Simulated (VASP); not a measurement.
**ZrTiGe2 with RPBE + D3: from relaxation to properties**

Aim: relax ZrTiGe2, then compute properties on the relaxed cell. The steps: rough relaxation of the start cell, relaxing cell and atoms (RPBE + D3), single point with fields (RPBE + D3), bands along the symmetry lines (RPBE + D3), density of states (RPBE + D3), bands along the symmetry lines (r2SCAN) and vibrations at Γ (RPBE + D3). The cell is invented: it takes the structure of a Materials Project entry for ZrTiC2 (space group 166 there), with some of its atoms replaced by other elements, volume scaled by an estimate. It may not be a known or stable phase.

Method: RPBE with D3; plane waves and PAW (Zr_sv, Ge_d, Ti_sv), in the first sound run; inputs show where later runs differ, in VASP 6.6.1.

## (1) Set-up

Before any relaxation, the start is as follows. It takes space group R-3m (No. 166, trigonal). Conventional cell: a = 3.572 Å, b = 3.572 Å, c = 17.361 Å, α = 90.00°, β = 90.00°, γ = 120.00°. Zr has 6 Ge at 2.58 Å nearest. Ge has 3 Ti at 2.46 Å and 3 Zr at 2.58 Å nearest. Nearest to Ti lie 6 Ge at 2.46 Å. It derives from ZrTiC2. it takes the structure of a Materials Project entry for ZrTiC2 (space group 166 there), with some of its atoms replaced by other elements, volume scaled by an estimate. Farther neighbours are not listed.

Structure file:

```
Zr Ge Ti
1.0
     1.78625    1.03129    5.78694
    -1.78625    1.03129    5.78694
     0.00000   -2.06258    5.78694
Zr Ge Ti
1 2 1
Direct
  0.00000 0.00000 0.00000
  0.24435 0.24435 0.24435
  0.75565 0.75565 0.75565
  0.50000 0.50000 0.50000
```

## (2) Rough relaxation of the start cell

The start is only an estimate, so a cheap relaxation brings it near a minimum before any careful run. RPBE by itself binds more weakly than PBE and expands cells. A dispersion term adds the long-range attraction that semilocal functionals lack. D3 makes the C6 coefficients depend on coordination; zero damping switches the term off at short range.

Input file INCAR:

```
SYSTEM = ZrTiGe2
PREC = Normal
ENCUT = 410
EDIFF = 1E-05
NELM = 60
ISMEAR = -1
SIGMA = 0.05
LREAL = .FALSE.
ALGO = Fast
GGA = RP
IVDW = 11
NBANDS = 32
LORBIT = 11
LWAVE = .FALSE.
LCHARG = .FALSE.
KPAR = 2
IBRION = 2
NSW = 40
ISIF = 3
EDIFFG = -0.04
```

Input file POSCAR:

```
ZrTiGe2
1.0
    1.7862480000      1.0312910000      5.7869360000
   -1.7862480000      1.0312910000      5.7869360000
    0.0000000000     -2.0625810000      5.7869360000
Zr Ge Ti
1 2 1
Direct
    0.0000000000      0.0000000000      0.0000000000
    0.2443510000      0.2443510000      0.2443510000
    0.7556490000      0.7556490000      0.7556490000
    0.5000000000      0.5000000000      0.5000000000
```

Input file KPOINTS:

```
Automatic mesh
0
Gamma
5 5 5
0 0 0
```

Potentials, in the order of the species: Zr_sv, Ge_d and Ti_sv (PBE family, release 64).

Launch:

```sh
$ mpirun -np 2 vasp_std
```

Output:

```text
[banner, memory and clock lines left out]
running    2 mpi-ranks, on    1 nodes
 distrk:  each k-point on    1 cores,    2 groups
 distr:  one band on    1 cores,    1 groups

 POSCAR found type information on POSCAR ZrGeTi
 POSCAR found :  3 types and       4 ions
|                                                                             |
|               ----> ADVICE to this user running VASP <----                  |
|                                                                             |
|     You enforced a specific xc type in the INCAR file but a different       |
|     [... a line on the potential file left out ...]
|     I HOPE YOU KNOW WHAT YOU ARE DOING!                                     |
|                                                                             |

 LDA part: xc-table for (Slater+PW92), standard interpolation
 POSCAR, INCAR and KPOINTS ok, starting setup
 FFT: planning ... GRIDC
 FFT: planning ... GRID_SOFT
 FFT: planning ... GRID
 WAVECAR not read
 entering main loop
       N       E                     dE             d eps       ncg     rms          rms(c)
DAV:   1     0.547338997916E+03    0.54734E+03   -0.22950E+04  1456   0.349E+03
DAV:   2     0.626012683506E+02   -0.48474E+03   -0.47310E+03  1224   0.792E+02
DAV:   3    -0.212413109855E+02   -0.83843E+02   -0.82963E+02  1712   0.213E+02
DAV:   4    -0.274215684772E+02   -0.61803E+01   -0.61446E+01  1640   0.585E+01
DAV:   5    -0.276718835735E+02   -0.25032E+00   -0.25028E+00  1744   0.104E+01    0.229E+01
RMM:   6    -0.251516360058E+02    0.25202E+01   -0.14018E+01  1475   0.207E+01    0.890E+00
RMM:   7    -0.249252301695E+02    0.22641E+00   -0.32493E+00  1538   0.105E+01    0.528E+00
RMM:   8    -0.249692851395E+02   -0.44055E-01   -0.22551E+00  1643   0.609E+00    0.139E+00
RMM:   9    -0.249794141102E+02   -0.10129E-01   -0.64576E-01  1481   0.636E+00    0.159E+00
RMM:  10    -0.249875499005E+02   -0.81358E-02   -0.39439E-01  1598   0.338E+00    0.635E-01
RMM:  11    -0.249915862177E+02   -0.40363E-02   -0.13302E-01  2026   0.176E+00    0.288E-01
RMM:  12    -0.249993742939E+02   -0.77881E-02   -0.10113E-01  1758   0.125E+00    0.171E-01
RMM:  13    -0.250034223146E+02   -0.40480E-02   -0.42928E-02  2025   0.897E-01    0.150E-01
RMM:  14    -0.250075322524E+02   -0.41099E-02   -0.42765E-02  1900   0.730E-01    0.227E-01
RMM:  15    -0.250123711395E+02   -0.48389E-02   -0.36890E-02  1905   0.751E-01    0.480E-01
RMM:  16    -0.250116073930E+02    0.76375E-03   -0.22116E-02  1790   0.775E-01    0.185E-01
RMM:  17    -0.250128590098E+02   -0.12516E-02   -0.15851E-02  1908   0.511E-01    0.148E-01
WARNING in EDDRMM: call to ZHEGV failed, returncode =   8  4      8
RMM:  18    -0.250138872622E+02   -0.10283E-02   -0.11413E-02  1852   0.411E-01    0.169E-01
RMM:  19    -0.250145887832E+02   -0.70152E-03   -0.89979E-03  1804   0.372E-01    0.159E-01
RMM:  20    -0.250152833130E+02   -0.69453E-03   -0.73977E-03  1631   0.321E-01    0.193E-01
RMM:  21    -0.250158325102E+02   -0.54920E-03   -0.61188E-03  1601   0.287E-01    0.207E-01
RMM:  22    -0.250162855843E+02   -0.45307E-03   -0.49055E-03  1531   0.260E-01    0.232E-01
RMM:  23    -0.250166546036E+02   -0.36902E-03   -0.41553E-03  1502   0.236E-01    0.246E-01
RMM:  24    -0.250168523145E+02   -0.19771E-03   -0.33394E-03  1599   0.228E-01    0.233E-01
RMM:  25    -0.250168851840E+02   -0.32870E-04   -0.27736E-03  1738   0.262E-01    0.163E-01
RMM:  26    -0.250170658490E+02   -0.18066E-03   -0.23963E-03  1578   0.197E-01    0.148E-01
RMM:  27    -0.250172081786E+02   -0.14233E-03   -0.16812E-03  1412   0.169E-01    0.152E-01
RMM:  28    -0.250173351184E+02   -0.12694E-03   -0.14815E-03  1407   0.151E-01    0.160E-01
RMM:  29    -0.250174425310E+02   -0.10741E-03   -0.12491E-03  1290   0.136E-01    0.167E-01
RMM:  30    -0.250175289346E+02   -0.86404E-04   -0.10415E-03  1275   0.125E-01    0.177E-01
RMM:  31    -0.250175994223E+02   -0.70488E-04   -0.91366E-04  1253   0.120E-01    0.172E-01
RMM:  32    -0.250176516146E+02   -0.52192E-04   -0.73563E-04  1279   0.114E-01    0.161E-01
RMM:  33    -0.250176860116E+02   -0.34397E-04   -0.66079E-04  1287   0.113E-01    0.132E-01
RMM:  34    -0.250177204631E+02   -0.34452E-04   -0.54584E-04  1309   0.104E-01    0.116E-01
RMM:  35    -0.250177456650E+02   -0.25202E-04   -0.50494E-04  1417   0.112E-01    0.776E-02
RMM:  36    -0.250177769854E+02   -0.31320E-04   -0.47706E-04  1447   0.112E-01    0.287E-02
RMM:  37    -0.250178045762E+02   -0.27591E-04   -0.34714E-04  1302   0.921E-02    0.117E-02
RMM:  38    -0.250178278419E+02   -0.23266E-04   -0.29296E-04  1117   0.773E-02    0.131E-02
RMM:  39    -0.250178448012E+02   -0.16959E-04   -0.26267E-04  1044   0.701E-02    0.124E-02
RMM:  40    -0.250178598371E+02   -0.15036E-04   -0.22301E-04  1017   0.657E-02    0.125E-02
RMM:  41    -0.250178743050E+02   -0.14468E-04   -0.21247E-04   955   0.623E-02    0.131E-02
RMM:  42    -0.250178842152E+02   -0.99101E-05   -0.17516E-04  1067   0.643E-02    0.101E-02
RMM:  43    -0.250178936219E+02   -0.94068E-05   -0.19752E-04  1223   0.668E-02    0.566E-03
RMM:  44    -0.250179023579E+02   -0.87360E-05   -0.14869E-04  1023   0.569E-02    0.402E-03
RMM:  45    -0.250179102553E+02   -0.78974E-05   -0.14135E-04   871   0.530E-02    0.458E-03
RMM:  46    -0.250179169265E+02   -0.66712E-05   -0.12307E-04   851   0.516E-02    0.526E-03
RMM:  47    -0.250179232449E+02   -0.63184E-05   -0.12173E-04   838   0.511E-02    0.637E-03
RMM:  48    -0.250179279215E+02   -0.46766E-05   -0.10243E-04   845   0.499E-02    0.759E-03
RMM:  49    -0.250179326298E+02   -0.47083E-05   -0.10328E-04   799   0.487E-02    0.852E-03
RMM:  50    -0.250179359827E+02   -0.33529E-05   -0.88175E-05   829   0.488E-02
   1 F= -.27347944E+02 E0= -.27344009E+02  d E =-.273479E+02
 curvature:   0.00 expect dE= 0.000E+00 dE for cont linesearch  0.000E+00
 trial: gam= 0.00000 g(F)=  0.623E-02 g(S)=  0.346E+01 ort = 0.000E+00 (trialstep = 0.100E+01)
 search vector abs. value=  0.347E+01
 bond charge predicted
       N       E                     dE             d eps       ncg     rms          rms(c)
DAV:   1    -0.989623127277E+02   -0.73944E+02   -0.16109E+03  1704   0.671E+02    0.943E+01
RMM:   2    -0.140013833220E+03   -0.41052E+02   -0.30901E+02  1555   0.160E+02    0.533E+01
RMM:   3    -0.527426017937E+02    0.87271E+02   -0.10087E+02  1534   0.802E+01    0.333E+01
RMM:   4    -0.202426309316E+02    0.32500E+02   -0.13077E+02  1535   0.623E+01    0.134E+01
RMM:   5    -0.272446495730E+02   -0.70020E+01   -0.61530E+01  1539   0.344E+01    0.146E+01
RMM:   6    -0.262218869525E+02    0.10228E+01   -0.37286E+01  1719   0.215E+01    0.849E+00
RMM:   7    -0.267178461565E+02   -0.49596E+00   -0.16618E+01  1646   0.145E+01    0.112E+01
RMM:   8    -0.259026801926E+02    0.81517E+00   -0.22630E+01  1561   0.223E+01    0.647E+00
RMM:   9    -0.250304718625E+02    0.87221E+00   -0.41633E+00  1696   0.976E+00    0.535E+00
RMM:  10    -0.248665030758E+02    0.16397E+00   -0.37840E+00  1640   0.686E+00    0.204E+00
RMM:  11    -0.251218218076E+02   -0.25532E+00   -0.22376E+00  1809   0.478E+00    0.230E+00
RMM:  12    -0.252736969115E+02   -0.15188E+00   -0.13836E+00  2006   0.328E+00    0.219E+00
RMM:  13    -0.252680176731E+02    0.56792E-02   -0.10987E+00  1788   0.280E+00    0.854E-01
RMM:  14    -0.253345792695E+02   -0.66562E-01   -0.79742E-01  1926   0.235E+00    0.328E-01
RMM:  15    -0.253998835453E+02   -0.65304E-01   -0.62686E-01  2006   0.193E+00    0.428E-01
RMM:  16    -0.254463871541E+02   -0.46504E-01   -0.45577E-01  2024   0.171E+00    0.444E-01
RMM:  17    -0.254797587291E+02   -0.33372E-01   -0.37608E-01  1887   0.162E+00    0.377E-01
RMM:  18    -0.255073654106E+02   -0.27607E-01   -0.32582E-01  1918   0.157E+00    0.863E-02
RMM:  19    -0.255296478267E+02   -0.22282E-01   -0.23526E-01  1925   0.137E+00    0.129E-01
RMM:  20    -0.255489308619E+02   -0.19283E-01   -0.21403E-01  1838   0.129E+00    0.108E-01
RMM:  21    -0.255642259519E+02   -0.15295E-01   -0.16578E-01  1837   0.113E+00    0.162E-01
RMM:  22    -0.255775297642E+02   -0.13304E-01   -0.14483E-01  1761   0.105E+00    0.224E-01
RMM:  23    -0.255881815100E+02   -0.10652E-01   -0.11660E-01  1740   0.984E-01    0.273E-01
RMM:  24    -0.255974758581E+02   -0.92943E-02   -0.10242E-01  1736   0.923E-01    0.319E-01
RMM:  25    -0.256050659458E+02   -0.75901E-02   -0.84069E-02  1697   0.872E-01    0.356E-01
RMM:  26    -0.256113642795E+02   -0.62983E-02   -0.73674E-02  1726   0.824E-01    0.363E-01
RMM:  27    -0.256170451309E+02   -0.56809E-02   -0.62077E-02  1692   0.786E-01    0.403E-01
RMM:  28    -0.256217989905E+02   -0.47539E-02   -0.54803E-02  1697   0.743E-01    0.423E-01
RMM:  29    -0.256258927383E+02   -0.40937E-02   -0.46522E-02  1674   0.708E-01    0.448E-01
RMM:  30    -0.256294740645E+02   -0.35813E-02   -0.41559E-02  1683   0.678E-01    0.466E-01
[...]
RMM:  49    -0.256511820558E+02   -0.22118E-03   -0.47228E-03  1592   0.384E-01    0.590E-01
RMM:  50    -0.256514758141E+02   -0.29376E-03   -0.44854E-03  1463   0.371E-01    0.595E-01
RMM:  51    -0.256516135463E+02   -0.13773E-03   -0.39239E-03  1596   0.370E-01    0.602E-01
RMM:  52    -0.256517990206E+02   -0.18547E-03   -0.37656E-03  1582   0.361E-01    0.609E-01
RMM:  53    -0.256519533552E+02   -0.15433E-03   -0.32212E-03  1534   0.357E-01    0.606E-01
RMM:  54    -0.256520814656E+02   -0.12811E-03   -0.31328E-03  1379   0.347E-01    0.610E-01
RMM:  55    -0.256521766834E+02   -0.95218E-04   -0.26948E-03  1496   0.344E-01    0.609E-01
RMM:  56    -0.256522519250E+02   -0.75242E-04   -0.26361E-03  1440   0.338E-01    0.615E-01
RMM:  57    -0.256522996067E+02   -0.47682E-04   -0.23096E-03  1508   0.334E-01    0.627E-01
RMM:  58    -0.256523620164E+02   -0.62410E-04   -0.22973E-03  1432   0.330E-01    0.641E-01
RMM:  59    -0.256524166865E+02   -0.54670E-04   -0.19993E-03  1370   0.324E-01    0.649E-01
RMM:  60    -0.256523962358E+02    0.20451E-04   -0.19235E-03  1312   0.319E-01
|                                                                             |
|           W    W    AA    RRRRR   N    N  II  N    N   GGGG   !!!           |
|           W    W   A  A   R    R  NN   N  II  NN   N  G    G  !!!           |
|           W    W  A    A  R    R  N N  N  II  N N  N  G       !!!           |
|           W WW W  AAAAAA  RRRRR   N  N N  II  N  N N  G  GGG   !            |
|           WW  WW  A    A  R   R   N   NN  II  N   NN  G    G                |
|           W    W  A    A  R    R  N    N  II  N    N   GGGG   !!!           |
|                                                                             |
|     The electronic self-consistency was not achieved in the given           |
|     number of steps (NELM). The forces and other quantities evaluated       |
|     might not be reliable so examine the results carefully. If you find     |
|     spurious results, we suggest increasing NELM, if you were close to      |
|     convergence or switching to a different ALGO or adjusting the           |
|     density mixing parameters otherwise.                                    |
|                                                                             |

   2 F= -.27459957E+02 E0= -.27455701E+02  d E =-.112013E+00
[...]
|     The electronic self-consistency was not achieved in the given           |
[... from here on, the cycles between the ionic steps are left out ...]
   3 F= -.28108706E+02 E0= -.28104302E+02  d E =-.760763E+00
[...]
WARNING in EDDRMM: call to ZHEGV failed, returncode =   6  3     20
   4 F= -.28117965E+02 E0= -.28113162E+02  d E =-.770021E+00
[...]
WARNING in EDDRMM: call to ZHEGV failed, returncode =   6  3     14
   5 F= -.28125320E+02 E0= -.28120626E+02  d E =-.735498E-02
   6 F= -.28132382E+02 E0= -.28127769E+02  d E =-.144171E-01
   7 F= -.28137836E+02 E0= -.28134038E+02  d E =-.198713E-01
   8 F= -.28137886E+02 E0= -.28133950E+02  d E =-.199213E-01
   9 F= -.28137952E+02 E0= -.28134075E+02  d E =-.199865E-01
 curvature:  -1.21 expect dE=-0.160E-02 dE for cont linesearch -0.120E-06
 trial: gam= 0.14339 g(F)=  0.130E-02 g(S)=  0.298E-04 ort = 0.302E-04 (trialstep = 0.157E+01)
 search vector abs. value=  0.152E-02
 bond charge predicted
       N       E                     dE             d eps       ncg     rms          rms(c)
DAV:   1    -0.261069482045E+02   -0.50847E-02   -0.74575E-01  1424   0.618E+00    0.451E-01
RMM:   2    -0.261061661112E+02    0.78209E-03   -0.14369E-02  1498   0.112E+00    0.305E-01
RMM:   3    -0.261051003665E+02    0.10657E-02   -0.37540E-03  1580   0.549E-01    0.185E-01
RMM:   4    -0.261045479374E+02    0.55243E-03   -0.14316E-03  1742   0.286E-01    0.280E-02
RMM:   5    -0.261045754888E+02   -0.27551E-04   -0.37983E-04  1605   0.122E-01    0.135E-02
RMM:   6    -0.261045932518E+02   -0.17763E-04   -0.19890E-04  1295   0.684E-02    0.715E-03
RMM:   7    -0.261046036556E+02   -0.10404E-04   -0.12322E-04  1126   0.474E-02    0.342E-03
RMM:   8    -0.261046124713E+02   -0.88157E-05   -0.99702E-05  1076   0.375E-02
  10 F= -.28139073E+02 E0= -.28135262E+02  d E =-.112179E-02
 trial-energy change:   -0.001122  1 .order   -0.001144   -0.002094   -0.000194
 step:   1.7351(harm=  1.7351)  dis= 0.00923  next Energy=   -28.139106 (dE=-0.115E-02)
 reached required accuracy - stopping structural energy minimisation
```

Wall time 3.3 min (2 MPI ranks of Intel Xeon 6975P-C (Granite Rapids), shared host); peak memory 0.38 GiB; 6.5 min of CPU time.

The logs omit lines about the potential files and the build; timing stands in the text.

From OUTCAR (step 2):

```text
ion  position               nearest neighbor table
   1  0.000  0.000  0.000-   3 2.58   2 2.58   3 2.58   3 2.58   2 2.58   2 2.58
   2  0.244  0.244  0.244-   4 2.46   4 2.46   4 2.46   1 2.58   1 2.58   1 2.58
   3  0.756  0.756  0.756-   4 2.46   4 2.46   4 2.46   1 2.58   1 2.58   1 2.58
   4  0.500  0.500  0.500-   2 2.46   3 2.46   2 2.46   2 2.46   3 2.46   3 2.46

  LATTYP: Found a trigonal (rhomboedric) cell.
 ALAT       =     6.1435227120
 COS(alpha) =     0.8309253214

 Subroutine GETGRP returns: Found 12 space group operations
 (whereof 12 operations were pure point group operations)

The static configuration has the point symmetry D_3d.

 Found     19 irreducible k-points:

   k-points           NKPTS =     19   k-points in BZ     NKDIM =     19   number of bands    NBANDS=     32

   dimension x,y,z NGX =    30 NGY =   30 NGZ =   30
   dimension x,y,z NGXF=    60 NGYF=   60 NGZF=   60

   ENCUT  =  410.0 eV  30.13 Ry    5.49 a.u.  10.14 10.14 10.14*2*pi/ulx,y,z

   NELECT =      52.0000    total number of electrons

 k-points in reciprocal lattice and weights: Automatic mesh
   0.00000000  0.00000000  0.00000000       0.008
   0.20000000  0.00000000 -0.00000000       0.048
   0.40000000 -0.00000000  0.00000000       0.048
   0.20000000  0.20000000 -0.00000000       0.048
   0.40000000  0.20000000  0.00000000       0.096
  -0.40000000  0.20000000  0.00000000       0.096
  -0.20000000  0.20000000  0.00000000       0.048
   0.40000000  0.40000000  0.00000000       0.048
  -0.40000000  0.40000000  0.00000000       0.048
[...]
0.40000000  0.40000000  0.40000000       0.016
  -0.40000000  0.40000000  0.40000000       0.048

 Edisp (eV)   -2.03608

 average (electrostatic) potential at core
       1 -76.0260       2 -70.6631       3 -70.6631       4 -73.3768

 E-fermi :   8.1066

 k-point     1 :       0.0000    0.0000    0.0000
  band No.  band energies     occupation
    ...
     21       3.1877      2.00000
     22       5.7297      2.00000
     23       5.7297      2.00000
     24       7.9826      1.84565
     25       7.9826      1.84564
     26       8.5273      0.00044
     27       8.7845      0.00000
     28       8.7845      0.00000
     29      10.1079      0.00000
     30      10.1079      0.00000
    ...

 k-point     2 :       0.2000    0.0000   -0.0000
  band No.  band energies     occupation
    ...
     22       5.5346      2.00000
     23       5.9701      2.00000
     24       6.6844      2.00000
     25       7.3060      2.00000
     26       7.4883      1.99999
     27       8.5915      0.00012
     28       8.9261      0.00000
     29       9.7876      0.00000
     30       9.8246      0.00000
     31      10.5519      0.00000
    ...

 k-point     3 :       0.4000   -0.0000    0.0000
  band No.  band energies     occupation
    ...
     22       4.7078      2.00000
     23       5.3295      2.00000
     24       6.2471      2.00000
     25       6.3385      2.00000
     26       6.8677      2.00000
     27       8.8989      0.00000
     28       9.2687      0.00000
     29       9.3789      0.00000
     30       9.8825      0.00000
     31      10.3294      0.00000
    ...

 Edisp (eV)   -2.03446

  Total      -0.07618    -0.07618    -0.06521     0.00000    -0.00000     0.00000
  in kB      -1.62056    -1.62056    -1.38726     0.00000    -0.00000     0.00000
  external pressure =       -1.54 kB  Pullay stress =        0.00 kB

  energy-cutoff  :      410.00
  volume of cell :       75.32
      direct lattice vectors                 reciprocal lattice vectors
     1.928262986  1.113283396  5.847427511     0.259300730  0.149707363  0.057005115
    -1.928262986  1.113283396  5.847427511    -0.259300730  0.149707363  0.057005115
     0.000000000 -2.226565703  5.847427510     0.000000000 -0.299414725  0.057005143

 POSITION                                       TOTAL-FORCE (eV/Angst)
 -----------------------------------------------------------------------------------
      0.00000     -0.00000      0.00000         0.000000      0.000000      0.000000
      0.00000      0.00000      4.27953        -0.000000     -0.000000     -0.016094
      0.00000      0.00000     13.26275         0.000000      0.000000      0.016094
      0.00000      0.00000      8.77114        -0.000000      0.000000      0.000000
 -----------------------------------------------------------------------------------
    total drift:                               -0.000000     -0.000000      0.000000

  FREE ENERGIE OF THE ION-ELECTRON SYSTEM (eV)
  ---------------------------------------------------
  free  energy   TOTEN  =       -28.1390733501 eV

  energy  without entropy=      -28.1314514009  energy(sigma->0) =      -28.13526238

 reached required accuracy - stopping structural energy minimisation

 total charge
# of ion       s       p       d       tot
------------------------------------------
    1        2.146   5.980   1.667   9.794
    2        1.161   1.371  10.005  12.537
    3        1.161   1.371  10.005  12.537
    4        2.154   6.111   1.941  10.207
--------------------------------------------------
tot          6.622  14.834  23.619  45.074

[... 3 further parts left out ...]
```

The k-mesh is coarse for a metal. This relaxation is a rough one on cheap settings, only to bring the start near its minimum. The PAW data sets were made with PBE, which is usual practice but a small mismatch for other functionals. After so large a change of volume the plane waves of the start cell no longer fit, so the final stress carries a basis-set error. Dispersion corrections of this kind ignore metallic screening and tend to overbind metals. The run keeps the 12 symmetry operations of its start, so it cannot find a distortion of lower symmetry.

(Continued in part 2 of 5.)

[Lines on the potential files, build, host, timing and source positions are cut from VASP's logs without a mark.]

[Logs are printed without paths, hosts, clocks, repeated set-up lines and the standing remarks that a program may print on its own settings, such as how far it seeks lower states.]

[Hosts, paths, dates, database ids (printed as entryN), source tags and the programs' standing remarks are cut or masked in the printed files.]

[A measured line is paired with the nearest computed mode of its activity, which favours agreement.]

[In band tables of VASP the shares of atoms and orbitals are scaled to a sum of 1 inside the atoms' spheres.]
